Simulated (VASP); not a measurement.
Cost and result of VASP (PAW) for the bulk modulus of CsPbI3 (cubic perovskite). Static lattice, third-order Birch-Murnaghan fit over five volumes. The cost counts the five points of the equation of state, each on the mesh and cut-off of its row, so the ratios hold those differences too. With PBE it took about 4 core-minutes. Times come from single runs on busy shared machines, so they are rough: good to a factor of about 2.

```
level   k-mesh  cut-off (eV)  bulk modulus (GPa)         cost over PBE
------  ------  ------------  ------------------  --------------------
PBEsol   4×4×4           520                17.3  within a factor of 2
PBE      4×4×4           520                14.8             reference
SCAN     4×4×4           520                 ___                   ___
```

Problem. Complete the blanks.

Solution. 
- SCAN, bulk modulus (GPa): 17.0
- SCAN, cost over PBE: about 6 times

Left out are levels that failed, ran on another kind of processor or have no fit band path; at most nine are shown.

The compound is CsPbI3 in the cubic perovskite structure, the ideal cubic form; the compound distorts at low or room temperature.
